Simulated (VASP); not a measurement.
Calculation: PBE GGA, VASP's PBE PAW potentials (set 64) (plane waves; VASP 6.6.1).

VASP input:

INCAR:
```
ISMEAR = 0   # Gaussian
GGA = PE   # PBE
LREAL = .False.   # projection in real space or not
LWAVE = .False.
LMAXMIX = 4   # l cut-off of mixed one-centre charges
ALGO = Normal   # blocked Davidson
SYSTEM = VBiO4
ENCUT = 400
LASPH = .True.   # aspherical one-centre terms
LCHARG = .False.
ISIF = 2
NELM = 100
SIGMA = 0.01
EDIFF = 1E-6
PREC = Accurate
```

### POSCAR
```
VBiO4
5.7960650
 -0.4418609867   0.4418609867   1.0000000000
  0.4418609867  -0.4418609867   1.0000000000
  0.4418609867   0.4418609867  -1.0000000000
V Bi O
2 2 8
Cartesian
  0.0026900497  -0.0058714488   1.0049360000
  0.4411540091   0.0031416316   0.4963960000
  0.0047734242   0.0035892368  -0.0010210000
 -0.0003336050   0.4407585436   0.5043310000
  0.5607618015   0.2167544652  -0.1591350000
  0.6652844598   0.1252357757   0.3400220000
 -0.1307882009   0.2256884525   0.8403400000
  0.2202447251  -0.1297091764   0.3380180000
  0.3140323707   0.2218645875   0.6596180000
  0.2224107277   0.3209245184   0.1584780000
  0.5661454358  -0.2258417782   0.6591830000
  0.2266503838   0.1290485942   1.1588370000
```

File KPOINTS:
```
Automatic mesh
0
Gamma
3 3 4
0 0 0
```

POTCAR, in this order: V_sv Bi_d O (PBE.64 set). Program: vasp_std.

At this cut-off the stress carries a Pulay error, which pulls relaxed volumes low.

Q: Estimate the energy per atom (σ→0), pressure, largest force.

A: 
```json
{
 "energy per atom (σ→0)": "-7.412 eV/atom",
 "pressure": "-24.6 kbar",
 "largest_force": "0.08686 Ry/bohr"
}
```

### OSZICAR
```
...
DAV:  13    -0.889498052557E+02    0.18929E-01   -0.32465E-02  3160   0.142E+00    0.299E-01
DAV:  14    -0.889489570239E+02    0.84823E-03   -0.33893E-03  3136   0.367E-01    0.141E-01
DAV:  15    -0.889490282810E+02   -0.71257E-04   -0.10838E-03  3112   0.238E-01    0.935E-02
DAV:  16    -0.889489800185E+02    0.48263E-04   -0.20795E-04  2684   0.114E-01    0.344E-02
DAV:  17    -0.889489673363E+02    0.12682E-04   -0.40207E-05  3184   0.494E-02    0.124E-02
DAV:  18    -0.889489677449E+02   -0.40859E-06   -0.13215E-05  2946   0.278E-02    0.163E-02
DAV:  19    -0.889489674031E+02    0.34176E-06   -0.38787E-06  2176   0.109E-02
   1 F= -.88948967E+02 E0= -.88948967E+02  d E =-.161136E-18
```

The structure comes from a computed database's VBiO4 entry; how it stands against other phases isn't given here. The cell was not relaxed at this level, atoms are displaced from their ideal sites. The k-mesh is coarse (spacing up to 0.45 per Å, 2π included), so the numbers may not be converged in it. The run is not spin-polarised, so no magnetic state was tried.
